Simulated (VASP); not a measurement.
Calculation: revPBE GGA, VASP's PBE PAW potentials (set 64) (plane waves; VASP 6.6.1).

Input for VASP

### INCAR
```
SYSTEM  =  Sn
LREAL  =  F   ! projection in real space or not
EDIFF  =  1E-6   ! SCF stop (eV)
ALGO  =  Normal   ! blocked Davidson
SIGMA  =  0.1   ! width (eV)
LMAXMIX  =  4   ! l cut-off of mixed one-centre charges
ISIF  =  3
ISMEAR  =  1
ENCUT  =  520   ! plane-wave cut-off (eV)
NELM  =  100   ! most electronic steps
PREC  =  Accurate
EDIFFG  =  -0.01   ! ionic stop
LWAVE  =  F
IBRION  =  2   ! conjugate gradients
NSW  =  60   ! most ionic steps
GGA  =  RE
LASPH  =  T   ! aspherical one-centre terms
LCHARG  =  F
```

File POSCAR:
```
Sn
1
   -0.0000000000     3.3552965935     3.3552965935
    3.3552965935     0.0000000000     3.3552965935
    3.3552965935     3.3552965935     0.0000000000
Sn
2
Direct
  0.0000000000   0.0000000000   0.0000000000
  0.2500000000   0.2500000000   0.2500000000
```

File KPOINTS:
```
kpoints
0
G
 9 9 9
0 0 0
```

POTCAR, in this order: Sn_d (PBE.64 set). Program: vasp_std.

Unless said otherwise, spin-orbit coupling is left out, though it shifts the bands of the heavy elements here.

Problem. What does the run give for the energy per atom (σ→0), volume per atom, band gap (on the k-mesh)?

Solution. 
The energy per atom (σ→0) is -3.564 eV/atom and the band gap (on the k-mesh) is none (metal, semimetal or under 0.01 eV). The volume per atom is 37.72 Å³/atom.

OSZICAR:
```
...
   1 F= -.71290639E+01 E0= -.71289171E+01  d E =-.712906E+01
       N       E                     dE             d eps       ncg     rms          rms(c)
DAV:   1    -0.712973015920E+01   -0.66603E-03   -0.14776E-02  1384   0.208E+00    0.136E-01
DAV:   2    -0.712919289070E+01    0.53727E-03   -0.94424E-04  1592   0.526E-01    0.616E-02
DAV:   3    -0.712907080275E+01    0.12209E-03   -0.38657E-04  1632   0.321E-01    0.868E-03
DAV:   4    -0.712907011155E+01    0.69120E-06   -0.15283E-05  1438   0.508E-02    0.230E-03
DAV:   5    -0.712907070438E+01   -0.59284E-06   -0.48678E-07   630   0.978E-03
   2 F= -.71290707E+01 E0= -.71289265E+01  d E =-.682341E-05
```

The compound is Sn in the diamond structure, grey tin, stable below 13 °C. This run relaxes it. Symmetry was kept, so distortions that lower it aren't found. The start is the result of an earlier pass.
